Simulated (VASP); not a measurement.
# 1T-PtTe2 monolayer and its bilayer, part 6 of 9

What are the lattice, gap and band positions of 1T-PtTe2 monolayer, and what does a second sheet change?

VASP 6.6.1, plane waves and PAW; the level of theory is named at each step.

So far, least gap on mesh and path (eV): step 4 (vacuum level and density of states, r2SCAN with rVV10) 0.778; step 7 (with spin-orbit coupling) 0.385.

## 8. A rigid stacking

This step: r2SCAN with rVV10; plane waves and PAW (Pt, Te) (VASP 6.6.1).

System of this step: bilayer of 1T-PtTe2 monolayer. The cell holds 6 atoms: 2 Pt and 4 Te. Cell: a = 3.958 Å, b = 3.958 Å, c = 25.730 Å, α = 90.0°, β = 90.0°, γ = 120.0°. upper sheet same orientation, shifted by (0.00, 0.00). Vacuum lies along c.

Two rigid sheets are set at a typed distance in several high-symmetry stackings, to find where to start. The upper sheet is shifted or turned in the plane and never flipped over.

INCAR

```
SYSTEM = Te2Pt
PREC = Normal
ENCUT = 350
EDIFF = 1E-05
NELM = 120
ISMEAR = 0
SIGMA = 0.03
LREAL = .FALSE.
ALGO = Normal
METAGGA = R2SCAN
LUSE_VDW = .TRUE.
IVDW_NL = 2
BPARAM = 11.95
CPARAM = 0.0093
LASPH = .TRUE.
NBANDS = 28
LORBIT = 11
LWAVE = .FALSE.
LCHARG = .FALSE.
KPAR = 4
IDIPOL = 3
LDIPOL = .TRUE.
DIPOL = 0.5 0.5 0.5
```

POSCAR

```
Te2Pt
1.0
    3.9584153291      0.0000000000      0.0000000000
   -1.9792076646      3.4280882337      0.0000000000
    0.0000000000      0.0000000000     25.7303951528
Pt Te
2 4
Direct
    0.0000000000      0.0000000000      0.3850542800
    0.0000000000      0.0000000000      0.6149457200
    0.3333333300      0.6666666700      0.3303486000
    0.6666666700      0.3333333300      0.4397599600
    0.3333333300      0.6666666700      0.5602400400
    0.6666666700      0.3333333300      0.6696514000
```

KPOINTS

```
Automatic mesh
0
Gamma
9 9 1
0 0 0
```

The projector-augmented-wave data sets are Pt and Te (PBE family, release 64).

Command:

```console
> mpirun -np 4 vasp_std
```

Log:

```text
[banner, memory and clock lines left out]
running    4 mpi-ranks, on    1 nodes
 distrk:  each k-point on    1 cores,    4 groups
 distr:  one band on    1 cores,    1 groups

 POSCAR found type information on POSCAR PtTe
 POSCAR found :  2 types and       6 ions
 [... a notice as in an earlier step ...]

 [... a notice as in an earlier step ...]

 LDA part: xc-table for (None), standard interpolation
 POSCAR, INCAR and KPOINTS ok, starting setup
 FFT: planning ... GRIDC
 FFT: planning ... GRID_SOFT
 FFT: planning ... GRID
 WAVECAR not read
 entering main loop
       N       E                     dE             d eps       ncg     rms          rms(c)
Total rVV10 correction in eV:      1.3063728    61.8489309
Total rVV10 correction in eV:      1.3063728    61.8489309
Total rVV10 correction in eV:      1.3063728    61.8489309
Total rVV10 correction in eV:      1.3063728    61.8489309
DAV:   1     0.799939263538E+02    0.79994E+02   -0.13153E+04   672   0.902E+02
DAV:   2    -0.191413312286E+03   -0.27141E+03   -0.26137E+03   956   0.194E+02
DAV:   3    -0.215823547540E+03   -0.24410E+02   -0.23887E+02   820   0.635E+01
DAV:   4    -0.216496341954E+03   -0.67279E+00   -0.66797E+00   920   0.112E+01
DAV:   5    -0.216508084357E+03   -0.11742E-01   -0.11738E-01   936   0.168E+00    0.172E+01
Total rVV10 correction in eV:      1.2931771    61.8529278
Total rVV10 correction in eV:      1.2931771    61.8529278
Total rVV10 correction in eV:      1.2931771    61.8529278
Total rVV10 correction in eV:      1.2931771    61.8529278
DAV:   6    -0.206153161103E+03    0.10355E+02   -0.10415E+01   752   0.245E+01    0.127E+01
Total rVV10 correction in eV:      1.2989906    61.8514913
Total rVV10 correction in eV:      1.2989906    61.8514913
Total rVV10 correction in eV:      1.2989906    61.8514913
Total rVV10 correction in eV:      1.2989906    61.8514913
DAV:   7    -0.205842064342E+03    0.31110E+00   -0.24374E+00   704   0.133E+01    0.529E+00
Total rVV10 correction in eV:      1.3027010    61.8507677
Total rVV10 correction in eV:      1.3027010    61.8507677
Total rVV10 correction in eV:      1.3027010    61.8507677
Total rVV10 correction in eV:      1.3027010    61.8507677
DAV:   8    -0.205858411035E+03   -0.16347E-01   -0.22207E-01   784   0.259E+00    0.191E+00
Total rVV10 correction in eV:      1.3055934    61.8499203
Total rVV10 correction in eV:      1.3055934    61.8499203
Total rVV10 correction in eV:      1.3055934    61.8499203
Total rVV10 correction in eV:      1.3055934    61.8499203
DAV:   9    -0.205815805655E+03    0.42605E-01   -0.16510E-01   708   0.327E+00    0.411E-01
Total rVV10 correction in eV:      1.3079395    61.8495990
Total rVV10 correction in eV:      1.3079395    61.8495990
Total rVV10 correction in eV:      1.3079395    61.8495990
Total rVV10 correction in eV:      1.3079395    61.8495990
DAV:  10    -0.205820606234E+03   -0.48006E-02   -0.24893E-02   720   0.791E-01    0.589E-01
Total rVV10 correction in eV:      1.3084738    61.8494996
Total rVV10 correction in eV:      1.3084738    61.8494996
Total rVV10 correction in eV:      1.3084738    61.8494996
Total rVV10 correction in eV:      1.3084738    61.8494996
DAV:  11    -0.205820747842E+03   -0.14161E-03   -0.80114E-04   848   0.164E-01    0.469E-01
Total rVV10 correction in eV:      1.3086760    61.8493642
Total rVV10 correction in eV:      1.3086760    61.8493642
Total rVV10 correction in eV:      1.3086760    61.8493642
Total rVV10 correction in eV:      1.3086760    61.8493642
DAV:  12    -0.205820623619E+03    0.12422E-03   -0.12440E-03   720   0.266E-01    0.136E-01
Total rVV10 correction in eV:      1.3092412    61.8492486
Total rVV10 correction in eV:      1.3092412    61.8492486
Total rVV10 correction in eV:      1.3092412    61.8492486
Total rVV10 correction in eV:      1.3092412    61.8492486
DAV:  13    -0.205820784072E+03   -0.16045E-03   -0.28175E-04   804   0.847E-02    0.908E-02
Total rVV10 correction in eV:      1.3093160    61.8492280
Total rVV10 correction in eV:      1.3093160    61.8492280
Total rVV10 correction in eV:      1.3093160    61.8492280
Total rVV10 correction in eV:      1.3093160    61.8492280
DAV:  14    -0.205820788967E+03   -0.48953E-05   -0.18526E-05   528   0.261E-02
Total rVV10 correction in eV:      1.3098832    61.8489607
Total rVV10 correction in eV:      1.3098832    61.8489607
Total rVV10 correction in eV:      1.3098832    61.8489607
Total rVV10 correction in eV:      1.3098832    61.8489607
Total rVV10 correction in eV:      1.3095692    61.8491268
Total rVV10 correction in eV:      1.3095692    61.8491268
Total rVV10 correction in eV:      1.3095692    61.8491268
Total rVV10 correction in eV:      1.3095692    61.8491268
   1 F= -.20582079E+03 E0= -.20582079E+03  d E =-.239024E-05
```

The job ended after 43 s (4 MPI ranks of AMD EPYC 9R45, shared host; peak memory 1.4 GiB; 2.8 min of CPU time).

From OUTCAR (step 8):

```text
   k-points           NKPTS =     12   k-points in BZ     NKDIM =     12   number of bands    NBANDS=     28

   ENCUT  =  350.0 eV  25.72 Ry    5.07 a.u.   6.04  6.04 39.25*2*pi/ulx,y,z

   NELECT =      44.0000    total number of electrons

 E-fermi :   1.1035

 k-point     1 :       0.0000    0.0000    0.0000
  band No.  band energies     occupation
    ...
     18       0.4141      2.00000
     19       0.4141      2.00000
     20       0.5595      2.00000
     21       0.5595      2.00000
     22       0.8001      2.00000
     23       2.8855      0.00000
     24       2.8855      0.00000
     25       3.1520      0.00000
     26       3.1520      0.00000
     27       4.8047      0.00000
    ...

  Total        0.9738908      0.9738908     -0.1172031     -0.0000000      0.0000000      0.0000000
  in kB        4.4689039      4.4689039     -0.5378112     -0.0000000      0.0000000      0.0000000
  external PRESSURE =       2.7999989 kB  Pullay stress =       0.0000000 kB

 POSITION                                       TOTAL-FORCE (eV/Angst)
 -----------------------------------------------------------------------------------
      0.00000      0.00000      9.90760         0.000000      0.000000      0.167707
      0.00000      0.00000     15.82280         0.000000     -0.000000     -0.167707
     -0.00000      2.28539      8.50000         0.000000      0.000000     -0.085173
      1.97921      1.14270     11.31520         0.000000     -0.000000     -0.075963
     -0.00000      2.28539     14.41520        -0.000000      0.000000      0.075963
      1.97921      1.14270     17.23040        -0.000000      0.000000      0.085173
 -----------------------------------------------------------------------------------
    total drift:                               -0.000000      0.000000     -0.000000

  FREE ENERGIE OF THE ION-ELECTRON SYSTEM (eV)
  ---------------------------------------------------
  free  energy   TOTEN  =      -205.8207889671 eV

  energy  without entropy=     -205.8207865769  energy(sigma->0) =     -205.82078777

 vacuum level on the upper side and lower side of the slab         5.504         5.504

[... 3 parts as in an earlier step ...]

[... 13 further parts left out ...]
```

Numbers from this step:

| Property | Result |
| --- | --- |
| electronic cycles | 14 |
| electrons | 44 |
| free energy (TOTEN) | -205.8208 eV |
| Fermi energy | 1.103 eV |
| gap on the k-mesh | 0.1583 eV |
| least direct gap on the k-mesh | 0.8266 eV |

Force by atom:

| atom | x (eV/Å) | y (eV/Å) | z (eV/Å) | size |
| --- | --- | --- | --- | --- |
| Pt1 | 0.000 | 0.000 | 0.168 | 0.168 |
| Pt2 | 0.000 | 0.000 | -0.168 | 0.168 |
| Te3 | 0.000 | 0.000 | -0.085 | 0.085 |
| Te4 | 0.000 | 0.000 | -0.076 | 0.076 |
| Te5 | 0.000 | 0.000 | 0.076 | 0.076 |
| Te6 | 0.000 | 0.000 | 0.085 | 0.085 |

Energy at zero smearing: -205.82079 eV.

## 9. A rigid stacking

INCAR is that of step 8.

POSCAR

```
Te2Pt
1.0
    3.9584153291      0.0000000000      0.0000000000
   -1.9792076646      3.4280882337      0.0000000000
    0.0000000000      0.0000000000     25.7303951528
Pt Te
2 4
Direct
    0.0000000000      0.0000000000      0.3850542800
    0.3333333300      0.6666666700      0.6149457200
    0.3333333300      0.6666666700      0.3303486000
    0.6666666700      0.3333333300      0.4397599600
    0.6666666700      0.3333333300      0.5602400400
    0.0000000000      1.0000000000      0.6696514000
```

KPOINTS is that of step 8.

Command:

```console
> mpirun -np 4 vasp_std
```

Log:

```text
[... set-up lines as in an earlier step ...]
 entering main loop
       N       E                     dE             d eps       ncg     rms          rms(c)
Total rVV10 correction in eV:      1.3120488    61.8489336
Total rVV10 correction in eV:      1.3120488    61.8489336
Total rVV10 correction in eV:      1.3120488    61.8489336
Total rVV10 correction in eV:      1.3120488    61.8489336
DAV:   1     0.809548960340E+02    0.80955E+02   -0.13157E+04   672   0.902E+02
DAV:   2    -0.191223295991E+03   -0.27218E+03   -0.26423E+03   960   0.195E+02
DAV:   3    -0.215336058713E+03   -0.24113E+02   -0.23630E+02   800   0.636E+01
DAV:   4    -0.216040508412E+03   -0.70445E+00   -0.70021E+00   928   0.116E+01
DAV:   5    -0.216052485494E+03   -0.11977E-01   -0.11976E-01   892   0.169E+00    0.186E+01
Total rVV10 correction in eV:      1.2989971    61.8512327
Total rVV10 correction in eV:      1.2989971    61.8512327
Total rVV10 correction in eV:      1.2989971    61.8512327
Total rVV10 correction in eV:      1.2989971    61.8512327
[...]
Total rVV10 correction in eV:      1.3125553    61.8489458
DAV:  19    -0.205444896530E+03   -0.23181E-04   -0.55511E-06   580   0.134E-02    0.241E-03
Total rVV10 correction in eV:      1.3125457    61.8489495
Total rVV10 correction in eV:      1.3125457    61.8489495
Total rVV10 correction in eV:      1.3125457    61.8489495
Total rVV10 correction in eV:      1.3125457    61.8489495
DAV:  20    -0.205444913570E+03   -0.17040E-04   -0.37288E-06   556   0.102E-02    0.285E-03
Total rVV10 correction in eV:      1.3125389    61.8489525
Total rVV10 correction in eV:      1.3125389    61.8489525
Total rVV10 correction in eV:      1.3125389    61.8489525
Total rVV10 correction in eV:      1.3125389    61.8489525
DAV:  21    -0.205444918499E+03   -0.49295E-05   -0.10193E-06   468   0.542E-03
Total rVV10 correction in eV:      1.3125102    61.8489676
Total rVV10 correction in eV:      1.3125102    61.8489676
Total rVV10 correction in eV:      1.3125102    61.8489676
Total rVV10 correction in eV:      1.3125102    61.8489676
Total rVV10 correction in eV:      1.3125260    61.8489566
Total rVV10 correction in eV:      1.3125260    61.8489566
Total rVV10 correction in eV:      1.3125260    61.8489566
Total rVV10 correction in eV:      1.3125260    61.8489566
   1 F= -.20544492E+03 E0= -.20544308E+03  d E =-.366965E-02
```

Elapsed: 67 s, on 4 MPI ranks; peak memory 1.5 GiB.

Parts of OUTCAR (step 9):

```text
  Total        1.7622296      1.7622296      2.0529163     -0.0000000      0.0000000      0.0000000
  in kB        8.0863636      8.0863636      9.4202409     -0.0000000      0.0000000      0.0000000
  external PRESSURE =       8.5309894 kB  Pullay stress =       0.0000000 kB

 POSITION                                       TOTAL-FORCE (eV/Angst)
 -----------------------------------------------------------------------------------
      0.00000      0.00000      9.90760        -0.000000      0.000000      0.026888
     -0.00000      2.28539     15.82280         0.000000      0.000000     -0.026888
     -0.00000      2.28539      8.50000         0.000000      0.000000     -0.089405
      1.97921      1.14270     11.31520        -0.000000      0.000000     -0.525898
      1.97921      1.14270     14.41520        -0.000000     -0.000000      0.525898
      0.00000      0.00000     17.23040         0.000000     -0.000000      0.089405
 -----------------------------------------------------------------------------------
    total drift:                                0.000001     -0.000001     -0.000007

  FREE ENERGIE OF THE ION-ELECTRON SYSTEM (eV)
  ---------------------------------------------------
  free  energy   TOTEN  =      -205.4449184992 eV

  energy  without entropy=     -205.4412488528  energy(sigma->0) =     -205.44308368

[... 2 parts as in an earlier step ...]

[... 1 further part left out ...]
[key lines of the parts left out:]
E-fermi :   1.2020
```

Energy at zero smearing: -205.44308 eV.

## 10. A rigid stacking

INCAR is that of step 9.

POSCAR

```
Te2Pt
1.0
    3.9584153291      0.0000000000      0.0000000000
   -1.9792076646      3.4280882337      0.0000000000
    0.0000000000      0.0000000000     25.7303951528
Pt Te
2 4
Direct
    0.0000000000      0.0000000000      0.3850542800
    0.6666666700      0.3333333300      0.6149457200
    0.3333333300      0.6666666700      0.3303486000
    0.6666666700      0.3333333300      0.4397599600
    1.0000000000      0.0000000000      0.5602400400
    0.3333333300      0.6666666700      0.6696514000
```

KPOINTS is that of step 9.

Command:

```console
> mpirun -np 4 vasp_std
```

Log:

```text
[... set-up lines as in an earlier step ...]
 entering main loop
       N       E                     dE             d eps       ncg     rms          rms(c)
Total rVV10 correction in eV:      1.3064925    61.8489329
Total rVV10 correction in eV:      1.3064925    61.8489329
Total rVV10 correction in eV:      1.3064925    61.8489329
Total rVV10 correction in eV:      1.3064925    61.8489329
DAV:   1     0.805420905890E+02    0.80542E+02   -0.13151E+04   672   0.902E+02
DAV:   2    -0.190849810874E+03   -0.27139E+03   -0.26246E+03   916   0.195E+02
DAV:   3    -0.215705197120E+03   -0.24855E+02   -0.24324E+02   796   0.644E+01
DAV:   4    -0.216470301177E+03   -0.76510E+00   -0.75964E+00   948   0.119E+01
DAV:   5    -0.216482229065E+03   -0.11928E-01   -0.11924E-01   908   0.169E+00    0.171E+01
Total rVV10 correction in eV:      1.2930195    61.8523927
Total rVV10 correction in eV:      1.2930195    61.8523927
Total rVV10 correction in eV:      1.2930195    61.8523927
Total rVV10 correction in eV:      1.2930195    61.8523927
[...]
Total rVV10 correction in eV:      1.3068982    61.8492872
DAV:  13    -0.205803366000E+03   -0.12637E-03   -0.42625E-04   772   0.120E-01    0.511E-02
Total rVV10 correction in eV:      1.3070497    61.8492341
Total rVV10 correction in eV:      1.3070497    61.8492341
Total rVV10 correction in eV:      1.3070497    61.8492341
Total rVV10 correction in eV:      1.3070497    61.8492341
DAV:  14    -0.205803420147E+03   -0.54146E-04   -0.32919E-05   724   0.317E-02    0.381E-02
Total rVV10 correction in eV:      1.3070711    61.8492239
Total rVV10 correction in eV:      1.3070711    61.8492239
Total rVV10 correction in eV:      1.3070711    61.8492239
Total rVV10 correction in eV:      1.3070711    61.8492239
DAV:  15    -0.205803429782E+03   -0.96352E-05   -0.21464E-06   408   0.985E-03
Total rVV10 correction in eV:      1.3076107    61.8489655
Total rVV10 correction in eV:      1.3076107    61.8489655
Total rVV10 correction in eV:      1.3076107    61.8489655
Total rVV10 correction in eV:      1.3076107    61.8489655
Total rVV10 correction in eV:      1.3072362    61.8491468
Total rVV10 correction in eV:      1.3072362    61.8491468
Total rVV10 correction in eV:      1.3072362    61.8491468
Total rVV10 correction in eV:      1.3072362    61.8491468
   1 F= -.20580343E+03 E0= -.20580230E+03  d E =-.226758E-02
```

Elapsed: 46 s, on 4 MPI ranks; peak memory 1.5 GiB.

From OUTCAR (step 10):

```text
  Total        0.4425275      0.4425275      0.4842622     -0.0000000      0.0000000      0.0000000
  in kB        2.0306310      2.0306310      2.2221398     -0.0000000      0.0000000      0.0000000
  external PRESSURE =       2.0944673 kB  Pullay stress =       0.0000000 kB

 POSITION                                       TOTAL-FORCE (eV/Angst)
 -----------------------------------------------------------------------------------
      0.00000      0.00000      9.90760         0.000000     -0.000000      0.070073
      1.97921      1.14270     15.82280        -0.000000      0.000000     -0.070073
     -0.00000      2.28539      8.50000         0.000000      0.000000     -0.097009
      1.97921      1.14270     11.31520        -0.000000     -0.000000     -0.049444
      0.00000      0.00000     14.41520         0.000000     -0.000000      0.049444
     -0.00000      2.28539     17.23040         0.000000     -0.000000      0.097009
 -----------------------------------------------------------------------------------
    total drift:                               -0.000001      0.000001      0.000007

  FREE ENERGIE OF THE ION-ELECTRON SYSTEM (eV)
  ---------------------------------------------------
  free  energy   TOTEN  =      -205.8034297818 eV

  energy  without entropy=     -205.8011622046  energy(sigma->0) =     -205.80229599

[... 2 parts as in an earlier step ...]

[... 1 further part left out ...]
[key lines of the parts left out:]
E-fermi :   0.9881
```

Energy at zero smearing: -205.80230 eV.

(Part 6 of 9 ends here.)

[Lines on the potential files, build, host, timing and source positions are cut from VASP's logs without a mark.]

[Logs are printed without paths, hosts, clocks, repeated set-up lines and the standing remarks that a program may print on its own settings, such as how far it seeks lower states.]

[Hosts, paths, dates, database ids (printed as entryN), source tags and the programs' standing remarks are cut or masked in the printed files.]

[Runs that stopped without an error message from VASP are left out.]

[In band tables of VASP the shares of atoms and orbitals are scaled to a sum of 1 inside the atoms' spheres.]
